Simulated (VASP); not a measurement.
An input for Quantum ESPRESSO's pw.x (written as the equivalent of a VASP run, and not itself run):

```
&CONTROL
  calculation = 'scf'
  pseudo_dir = './pseudo'
  outdir = './out'
  tprnfor = .true.
  tstress = .true.
/
&SYSTEM
  ibrav = 0
  nat = 4
  ntyp = 2
  ecutwfc = 84
  occupations = 'smearing'
  smearing = 'fermi-dirac'
  degauss = 0.003675
  input_dft = 'pbe'
  noncolin = .true.
  lspinorb = .true.
/
&ELECTRONS
  conv_thr = 7.3e-08
  electron_maxstep = 100
/
ATOMIC_SPECIES
  Mg 24.305 Mg.upf
  Te 127.600 Te.upf
CELL_PARAMETERS angstrom
     4.6838400    0.0000000    0.0000000
    -2.3419200    4.0563250    0.0000000
     0.0000000    0.0000000    7.5895410
ATOMIC_POSITIONS crystal
  Mg   0.3333330  0.6666670  0.9959900
  Mg   0.6666670  0.3333330  0.4959900
  Te   0.3333330  0.6666670  0.3740100
  Te   0.6666670  0.3333330  0.8740100
K_POINTS automatic
  4 4 3 0 0 0
```

Problem. Write the VASP files for the same calculation (PBE+SOC).

Solution. One answer among several that fit: 
### INCAR
```
SYSTEM = MgTe
PREC = Accurate; ENCUT = 300; LREAL = F
LASPH = T
EDIFF = 1E-6; NELM = 100; ALGO = Normal
LMAXMIX = 4
ISMEAR = -1; SIGMA = 0.05
GGA = PE; GGA_COMPAT = F
MAGMOM = 12*0.0; LSORBIT = T; LNONCOLLINEAR = T
ISIF = 2
LWAVE = F; LCHARG = F; LORBIT = 11
```

**POSCAR**
```
MgTe
1
    4.6838400000     0.0000000000     0.0000000000
   -2.3419200000     4.0563250000     0.0000000000
    0.0000000000     0.0000000000     7.5895410000
Mg Te
2 2
Direct
  0.3333330000   0.6666670000   0.9959900000
  0.6666670000   0.3333330000   0.4959900000
  0.3333330000   0.6666670000   0.3740100000
  0.6666670000   0.3333330000   0.8740100000
```

KPOINTS:
```
Automatic mesh
0
Gamma
4 4 3
0 0 0
```

POTCAR, in this order: Mg Te (PBE.64 set). Program: vasp_ncl.

The two are equivalent in intent, not identical: the potentials are each code's own (VASP's PAW set, PseudoDojo norm-conserving files, fully relativistic, in pw.x), so ENCUT and ecutwfc are chosen apart and not converted; conv_thr bounds pw.x's estimated SCF error, while EDIFF bounds the energy change between steps.

The structure comes from a computed database's MgTe entry; how it stands against other phases isn't given here. The cell was not relaxed at this level. The run is one of a series of settings (GGA_COMPAT = .FALSE., LNONCOLLINEAR = .TRUE., LSORBIT = .TRUE., MAGMOM = 0.0 0.0 0.0 0.0 0.0 0.0 0.0 0.0 0.0 0.0 0.0 0.0, program vasp_ncl against the base run), some of them coarse on purpose.
